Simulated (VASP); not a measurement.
K$_{2}$S (antifluorite) relaxed at rising pressure, in one space group throughout; other phases were not tried. The pressures are those reached. Calculation: PBE GGA, VASP's PBE PAW potentials (set 64) (plane waves; VASP 6.6.1).

| P (GPa) | V (Å³/atom) | k-mesh |
|---|---|---|
| 0.05 | 34.589 | 5×5×5 |
| 4.93 | 28.958 | 6×6×6 |
| 10.01 | 25.982 | 6×6×6 |
| 19.99 | 22.611 | 6×6×6 |
| 29.97 | 20.549 | 6×6×6 |

A change of mesh leaves a small step in the series.

Fit an equation of state and predict the volume at 44.89 GPa.

Least squares on the third-order Birch-Murnaghan form, P = (3B0/2)(y⁷ − y⁵)[1 + (3/4)(B′ − 4)(y² − 1)] with y = (V0/V)^(1/3), gives V0 = 34.646 Å³/atom, B0 = 19 GPa and B′ = 4.2, and so 18.528 Å³/atom. The run gave 18.482 Å³/atom, -0.2 % from the fit.

Pressures at which the relaxation failed are left out.

The compound is K2S in the antifluorite structure.
